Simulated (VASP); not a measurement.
Level of theory: PBE GGA, VASP's PBE PAW potentials (set 64) (plane waves; VASP 6.6.1).

Input for VASP

File KPOINTS:
```
Regular mesh
0
gamma
15 15 15
0 0 0
```

File POSCAR:
```
Rh
3.886570
  0.0000000000   0.4838685525   0.5000000000
  0.4905718924   0.0000000000   0.5000000000
  0.4905718924   0.4838685525   0.0000000000
Rh
1
Cartesian
  0.0000000000   0.0000000000   0.0000000000
```

INCAR:
```
ISYM = -1
SIGMA = 0.1   ! width (eV)
GGA = PE   ! PBE
LCHARG = .FALSE.
LREAL = .FALSE.
LMAXMIX = 4   ! l cut-off of mixed one-centre charges
ALGO = Normal   ! blocked Davidson
LWAVE = .FALSE.
PREC = Accurate
SYSTEM = Rh
ENCUT = 400
ISMEAR = 1
ISIF = 2   ! forces and stress, cell fixed
NELM = 100   ! most electronic steps
EDIFF = 1E-6   ! SCF stop (eV)
LASPH = .TRUE.   ! aspherical one-centre terms
```

POTCAR, in this order: Rh_pv (PBE.64 set). Program: vasp_std.

What VASP printed:

File OSZICAR:
```
       N       E                     dE             d eps       ncg     rms          rms(c)
DAV:   1     0.953770856561E+02    0.95377E+02   -0.82148E+03 75487   0.120E+03
DAV:   2    -0.652546341602E+01   -0.10190E+03   -0.97559E+02 76516   0.344E+02
DAV:   3    -0.774694364239E+01   -0.12215E+01   -0.12161E+01 86118   0.431E+01
DAV:   4    -0.775424976892E+01   -0.73061E-02   -0.73054E-02 80671   0.343E+00
DAV:   5    -0.775436153873E+01   -0.11177E-03   -0.11177E-03 85716   0.395E-01    0.980E+00
DAV:   6    -0.727048215683E+01    0.48388E+00   -0.11393E+00 77445   0.159E+01    0.339E+00
DAV:   7    -0.725380550924E+01    0.16677E-01   -0.20369E-02 83460   0.181E+00    0.164E+00
DAV:   8    -0.725015865326E+01    0.36469E-02   -0.31815E-03 77454   0.890E-01    0.170E-01
DAV:   9    -0.725005767768E+01    0.10098E-03   -0.69421E-05 84921   0.131E-01    0.172E-02
DAV:  10    -0.725006190966E+01   -0.42320E-05   -0.30186E-06 79923   0.250E-02    0.213E-03
DAV:  11    -0.725006192079E+01   -0.11130E-07   -0.19175E-07 42081   0.634E-03
   1 F= -.72500619E+01 E0= -.72499879E+01  d E =-.222069E-03
```

**OUTCAR**
```
------------------------ aborting loop because EDIFF is reached ----------------------------------------
  FORCE on cell =-STRESS in cart. coord.  units (eV):
  Direction    XX          YY          ZZ          XY          YZ          ZX
  --------------------------------------------------------------------------------------
  Total        0.1191988      0.3994043     -0.3054568      0.0000007     -0.0000026     -0.0000047
  in kB       13.7041754     45.9191467    -35.1180915      0.0000822     -0.0002966     -0.0005375
  external PRESSURE =       8.1684102 kB  Pullay stress =       0.0000000 kB
  volume of cell :       13.94
      direct lattice vectors                 reciprocal lattice vectors
     0.000000000  1.880589000  1.943285000    -0.262241155  0.265874149  0.257296279
     1.906642000  0.000000000  1.943285000     0.262241155 -0.265874149  0.257296279
     1.906642000  1.880589000  0.000000000     0.262241155  0.265874149 -0.257296279
 POSITION                                       TOTAL-FORCE (eV/Angst)
 -----------------------------------------------------------------------------------
      0.00000      0.00000      0.00000        -0.000000      0.000000     -0.000000
 -----------------------------------------------------------------------------------
    total drift:                               -0.000000      0.000000     -0.000000
  FREE ENERGIE OF THE ION-ELECTRON SYSTEM (eV)
  ---------------------------------------------------
  free  energy   TOTEN  =        -7.2500619208 eV

  energy  without entropy=       -7.2498398515  energy(sigma->0) =       -7.24998790
```
(Selected blocks of OUTCAR.)

The compound is Rh in the fcc structure. The cell was not relaxed at this level, and it is strained from cubic to orthorhombic (space group Fmmm), so the stress differs along x, y and z. The run is one of a series of settings (ISYM = -1 against the base run), some of them coarse on purpose.
